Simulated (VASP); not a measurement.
Computed with PBE GGA with D3 dispersion (Becke-Johnson damping), VASP's PBE PAW potentials (set 64) (plane waves; VASP).

VASP input:

KPOINTS:
```
Automatic mesh
0
Gamma
14 14 14
0 0 0
```

### INCAR
```
SYSTEM = ZrN
PREC = Accurate
ENCUT = 520
EDIFF = 1E-7
NELM = 100
ALGO = Normal
LREAL = .FALSE.
LASPH = .TRUE.
ISMEAR = 1
SIGMA = 0.1
GGA = PE
IVDW = 12
LMAXMIX = 4
LWAVE = .FALSE.
LCHARG = .FALSE.
ISIF = 2
```

File POSCAR:
```
ZrN
1
    0.0000000000     2.3026227969     2.3026227969
    2.3026227969     0.0000000000     2.3026227969
    2.3026227969     2.3026227969     0.0000000000
Zr N
1 1
Direct
  0.0000000000   0.0000000000   0.0000000000
  0.5000000000   0.5000000000   0.5000000000
```

POTCAR, in this order: Zr_sv N (PBE.64 set). Program: vasp_std.

The run wrote:

### OSZICAR
```
       N       E                     dE             d eps       ncg     rms          rms(c)
DAV:   1     0.131710541848E+03    0.13171E+03   -0.95517E+03  2504   0.141E+03
DAV:   2    -0.168077944828E+02   -0.14852E+03   -0.14110E+03  2968   0.369E+02
DAV:   3    -0.235871867299E+02   -0.67794E+01   -0.66504E+01  3464   0.767E+01
DAV:   4    -0.238377487644E+02   -0.25056E+00   -0.25035E+00  3392   0.138E+01
DAV:   5    -0.238420138540E+02   -0.42651E-02   -0.42647E-02  3336   0.166E+00    0.216E+01
DAV:   6    -0.204562701952E+02    0.33857E+01   -0.17845E+01  3076   0.336E+01    0.897E+00
DAV:   7    -0.203883259307E+02    0.67944E-01   -0.12433E+00  3220   0.870E+00    0.616E+00
DAV:   8    -0.203735001380E+02    0.14826E-01   -0.23530E-01  2908   0.436E+00    0.106E+00
DAV:   9    -0.203662608984E+02    0.72392E-02   -0.63811E-02  3220   0.164E+00    0.456E-01
DAV:  10    -0.203658959005E+02    0.36500E-03   -0.46167E-03  2892   0.763E-01    0.225E-01
DAV:  11    -0.203658704924E+02    0.25408E-04   -0.37628E-04  2896   0.218E-01    0.353E-02
DAV:  12    -0.203658668297E+02    0.36627E-05   -0.75618E-06  3456   0.281E-02    0.723E-03
DAV:  13    -0.203658669311E+02   -0.10137E-06   -0.63124E-07  2904   0.752E-03    0.222E-03
DAV:  14    -0.203658668224E+02    0.10862E-06   -0.67696E-08  1736   0.239E-03    0.371E-04
DAV:  15    -0.203658667930E+02    0.29436E-07   -0.11300E-08  1528   0.124E-03
   1 F= -.21206103E+02 E0= -.21205755E+02  d E =-.104395E-02
```

### OUTCAR
```
------------------------ aborting loop because EDIFF is reached ----------------------------------------
 Edisp (eV)   -0.84024
  FORCE on cell =-STRESS in cart. coord.  units (eV):
  Direction    XX          YY          ZZ          XY          YZ          ZX
  --------------------------------------------------------------------------------------
  Total      -1.09641    -1.09641    -1.09641     0.00000    -0.00000     0.00000
  in kB     -71.94238   -71.94238   -71.94238     0.00000    -0.00000     0.00000
  external pressure =      -71.94 kB  Pullay stress =        0.00 kB
  volume of cell :       24.42
      direct lattice vectors                 reciprocal lattice vectors
     0.000000000  2.302622797  2.302622797    -0.217143685  0.217143685  0.217143685
     2.302622797  0.000000000  2.302622797     0.217143685 -0.217143685  0.217143685
     2.302622797  2.302622797  0.000000000     0.217143685  0.217143685 -0.217143685
  FREE ENERGIE OF THE ION-ELECTRON SYSTEM (eV)
  ---------------------------------------------------
  free  energy   TOTEN  =       -21.2061030196 eV

  energy  without entropy=      -21.2050590696  energy(sigma->0) =      -21.20575504
```
(Selected blocks of OUTCAR.)

The compound is ZrN in the rock salt structure. This cell is one point of a volume scan, at 1.03 of the reference volume. The electron count is odd and the run is not spin-polarised, which forces a metal.
